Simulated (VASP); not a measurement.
Computed with modified Becke-Johnson potential (mBJ), VASP's LDA PAW potentials (set 64) (plane waves; VASP).

VASP input:

File KPOINTS:
```
Automatic mesh
0
Gamma
5 7 7
0 0 0
```

**KPOINTS_OPT**
```
k-points along high-symmetry lines
15
Line-mode
Reciprocal
  0.000000   0.000000   0.000000 ! GAMMA
  0.500000   0.500000   0.000000 ! S

  0.000000   0.000000   0.000000 ! GAMMA
  0.000000   0.000000   0.500000 ! Z

  0.000000   0.000000   0.000000 ! GAMMA
  0.500000   0.000000   0.000000 ! X

  0.000000   0.000000   0.000000 ! GAMMA
  0.000000   0.500000   0.000000 ! Y

  0.000000   0.000000   0.000000 ! GAMMA
  0.500000   0.000000   0.500000 ! U

  0.000000   0.000000   0.000000 ! GAMMA
  0.000000   0.500000   0.500000 ! T

  0.500000   0.500000   0.000000 ! S
  0.500000   0.500000   0.500000 ! R

  0.000000   0.000000   0.500000 ! Z
  0.500000   0.500000   0.500000 ! R
```

INCAR:
```
SYSTEM = BAs
PREC = Accurate
ENCUT = 520
EDIFF = 1E-6
NELM = 200
ALGO = Normal
LREAL = .FALSE.
LASPH = .TRUE.
ISMEAR = 0
SIGMA = 0.05
METAGGA = MBJ
LMIXTAU = .TRUE.
LMAXMIX = 4
LWAVE = .FALSE.
LCHARG = .FALSE.
LORBIT = 11
ISIF = 0
```

### POSCAR
```
BAs
1
    4.6430343161     0.0000000000     0.0000000000
    0.0000000000     3.2883902034     0.0000000000
    0.0000000000     0.0000000000     3.3784853404
B As
2 2
Direct
  0.0014515876   0.0000000000   1.0000000000
  0.5014515876   0.5000000000   0.5000000000
  0.2485484124   0.0000000000   0.5000000000
  0.7485484124   0.5000000000   0.0000000000
```

POTCAR, in this order: B As (LDA.64 set). Program: vasp_std. Read from the step before: WAVECAR.

Output of the run:

**OUTCAR**
```
 ion  position               nearest neighbor table
   1  0.001  0.000  0.000-   4 2.02   4 2.02   3 2.04   3 2.04
   2  0.501  0.500  0.500-   3 2.02   3 2.02   4 2.04   4 2.04
   3  0.249  0.000  0.500-   2 2.02   2 2.02   1 2.04   1 2.04
   4  0.749  0.500  0.000-   1 2.02   1 2.02   2 2.04   2 2.04
  LATTYP: Found a simple orthorhombic cell.
 ALAT       =     3.2883902034
 B/A-ratio  =     1.0273979459
 C/A-ratio  =     1.4119474968
 Subroutine PRICEL returns following result:
  LATTYP: Found a body centered orthorhombic cell.
 ALAT       =     3.2883902034
 B/A-ratio  =     1.0273979459
 C/A-ratio  =     1.4119474968
 Subroutine GETGRP returns: Found  4 space group operations
The static configuration has the point symmetry C_2v.
The dynamic configuration has the point symmetry C_2v.
 Subroutine INISYM returns: Found  4 space group operations
 Subroutine IBZKPT returns following result:
 Found     48 irreducible k-points:

 Following reciprocal coordinates:
            Coordinates               Weight
  0.000000  0.000000  0.000000      1.000000
  0.200000  0.000000  0.000000      2.000000
...
```

### OSZICAR
```
       N       E                     dE             d eps       ncg     rms          rms(c)
DAV:   1    -0.672319548798E+02   -0.67232E+02   -0.22078E+00  1152   0.172E+01    0.171E+00
DAV:   2    -0.674701577733E+02   -0.23820E+00   -0.20954E+00  1192   0.145E+01    0.377E+00
DAV:   3    -0.676164437080E+02   -0.14629E+00   -0.78035E-02  1468   0.187E+00    0.458E+00
DAV:   4    -0.672712110723E+02    0.34523E+00   -0.40675E-03  1348   0.711E-01    0.369E+00
DAV:   5    -0.665072845524E+02    0.76393E+00   -0.12427E-01  1316   0.242E+00    0.179E+00
DAV:   6    -0.661230462640E+02    0.38424E+00   -0.98342E-03  1256   0.792E-01    0.836E-01
DAV:   7    -0.660154700615E+02    0.10758E+00   -0.28547E-03  1432   0.540E-01    0.549E-01
DAV:   8    -0.660792090681E+02   -0.63739E-01   -0.67175E-03  1392   0.592E-01    0.310E-01
DAV:   9    -0.660623344090E+02    0.16875E-01   -0.18604E-03  1412   0.284E-01    0.502E-02
DAV:  10    -0.660543776150E+02    0.79568E-02   -0.96998E-05  1424   0.888E-02    0.121E-02
DAV:  11    -0.660568665263E+02   -0.24889E-02   -0.59323E-05  1248   0.730E-02    0.194E-02
DAV:  12    -0.660587396970E+02   -0.18732E-02   -0.53579E-05  1204   0.750E-02    0.141E-02
DAV:  13    -0.660572763172E+02    0.14634E-02   -0.15019E-05  1244   0.384E-02    0.156E-02
DAV:  14    -0.660585442153E+02   -0.12679E-02   -0.13989E-06   872   0.109E-02    0.927E-03
DAV:  15    -0.660600926734E+02   -0.15485E-02   -0.43645E-07   676   0.633E-03    0.192E-03
DAV:  16    -0.660599356639E+02    0.15701E-03   -0.16747E-07   632   0.454E-03    0.131E-03
DAV:  17    -0.660598748633E+02    0.60801E-04   -0.36103E-08   608   0.177E-03    0.424E-04
DAV:  18    -0.660597376689E+02    0.13719E-03   -0.86529E-09   612   0.750E-04    0.173E-04
DAV:  19    -0.660597215699E+02    0.16099E-04   -0.43323E-09   604   0.705E-04    0.583E-05
DAV:  20    -0.660597468825E+02   -0.25313E-04   -0.10086E-09   612   0.237E-04    0.100E-04
DAV:  21    -0.660597329159E+02    0.13967E-04   -0.22768E-10   596   0.167E-04    0.554E-05
DAV:  22    -0.660597302964E+02    0.26195E-05   -0.55737E-11   600   0.675E-05    0.344E-05
DAV:  23    -0.660597286038E+02    0.16926E-05   -0.32559E-11   596   0.520E-05    0.255E-05
DAV:  24    -0.660597240604E+02    0.45435E-05   -0.63218E-12   600   0.243E-05    0.653E-06
DAV:  25    -0.660597239314E+02    0.12895E-06   -0.32927E-12   592   0.171E-05
   1 F= -.66059724E+02 E0= -.66059724E+02  d E =-.230806E-13
       N       E                     dE             ncg
       N       E                     dE             ncg
       N       E                     dE             ncg
```

OUTCAR:
```
------------------------ aborting loop because EDIFF is reached ----------------------------------------
  volume of cell :       51.58
      direct lattice vectors                 reciprocal lattice vectors
     4.643034316  0.000000000  0.000000000     0.215376397  0.000000000  0.000000000
     0.000000000  3.288390203  0.000000000     0.000000000  0.304100164  0.000000000
     0.000000000  0.000000000  3.378485340     0.000000000  0.000000000  0.295990629
  FREE ENERGIE OF THE ION-ELECTRON SYSTEM (eV)
  ---------------------------------------------------
  free  energy   TOTEN  =       -66.0597239314 eV

  energy  without entropy=      -66.0597239314  energy(sigma->0) =      -66.05972393

     CMBJ =    1.0000

     CMBJA=   -0.0120

     CMBJB=    1.0230

     CMBJE=    0.5000

    CMBJ =    1.2169

 total charge

# of ion       s       p       d       tot
------------------------------------------
    1        0.686   1.228   0.000   1.914
    2        0.686   1.228   0.000   1.914
    3        1.189   1.751   0.114   3.054
    4        1.189   1.751   0.114   3.054
--------------------------------------------------
tot          3.751   5.958   0.227   9.936
```
(Selected blocks of OUTCAR.)

File OUTCAR:
```
 val. band max:        6.9454376900   @ k =   0.0000   0.0000   0.0000

 cond. band min:       8.3374019747   @ k =   0.2000   0.0000   0.0000


 Fermi energy:         7.1818105806

 k-point     1 :       0.0000    0.0000    0.0000
  band No.  band energies     occupation
      1      -8.9273      2.00000
      2      -4.2850      2.00000
      3      -1.9481      2.00000
      4       2.3673      2.00000
      5       2.8077      2.00000
      6       6.6632      2.00000
      7       6.9252      2.00000
      8       6.9454      2.00000
      9       8.3815      0.00000
     10       9.0064      0.00000
     11      10.5365      0.00000
     12      10.5940      0.00000

 k-point     2 :       0.2000    0.0000    0.0000
  band No.  band energies     occupation
      1      -8.6925      2.00000
      2      -5.3965      2.00000
      3      -0.5581      2.00000
      4       2.6082      2.00000
      5       3.0436      2.00000
      6       5.8098      2.00000
      7       6.0058      2.00000
      8       6.1359      2.00000
      9       8.3374      0.00000
     10       9.6625      0.00000
     11      10.1275      0.00000
     12      11.6708      0.00000

 k-point     3 :       0.4000    0.0000    0.0000
  band No.  band energies     occupation
      1      -7.9953      2.00000
      2      -6.8648      2.00000
      3       1.6987      2.00000
      4       3.3169      2.00000
      5       3.7361      2.00000
      6       4.0023      2.00000
      7       4.4409      2.00000
      8       4.8274      2.00000
      9       8.6211      0.00000
     10       9.2869      0.00000
     11      11.1786      0.00000
     12      13.1588      0.00000

 k-point     4 :       0.0000    0.1429    0.0000
  band No.  band energies     occupation
      1      -8.6867      2.00000
      2      -4.2271      2.00000
      3      -1.8203      2.00000
      4       1.7599      2.00000
      5       2.5785      2.00000
      6       5.4602      2.00000
...
```

mBJ is a potential without an energy functional, so only the levels count.

The compound is BAs in the zinc blende structure. This cell is a (110) film, run as a bulk crystal without vacuum and held at an in-plane strain of -2 % and -2 %. It holds two primitive cells, so the bands are folded: the k-points belong to this cell's zone, and an empty level listed at Γ may come from elsewhere in the primitive zone. The levels therefore don't show whether the gap is nearly direct.
